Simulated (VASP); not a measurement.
Given:

```xyz
5
Lattice="3.6268 0.0000 0.0000 -1.8134 3.1409 0.0000 0.0000 0.0000 6.4504" Properties=species:S:1:pos:R:3 pbc="T T T"
Zr     1.8134     1.0470     1.9093
Zr     0.0000     2.0939     4.5411
S      0.0000     0.0000     0.0000
N      0.0000     2.0939     2.3561
N      1.8134     1.0470     4.0943
```

Level of theory: PBE GGA, VASP's PBE PAW potentials (set 64) (plane waves; VASP 6.6.1). Run with 500 eV cut-off, 6×6×4 Γ-centred mesh, Gaussian smearing of 0.050 eV, potentials Zr_sv S N.

Q: Estimate the energy per atom (σ→0), band gap (on the k-mesh) with the smallest direct gap where there is one.

A: 
```
Property                                     Result
-----------------------------------  --------------
band gap (on the k-mesh)                    0.60 eV
smallest direct gap (on the k-mesh)         1.63 eV
energy per atom (σ→0)                -9.280 eV/atom
```

The structure comes from a computed database's Zr2SN2 entry (P-3m1); how it stands against other phases isn't given here. It was relaxed first.
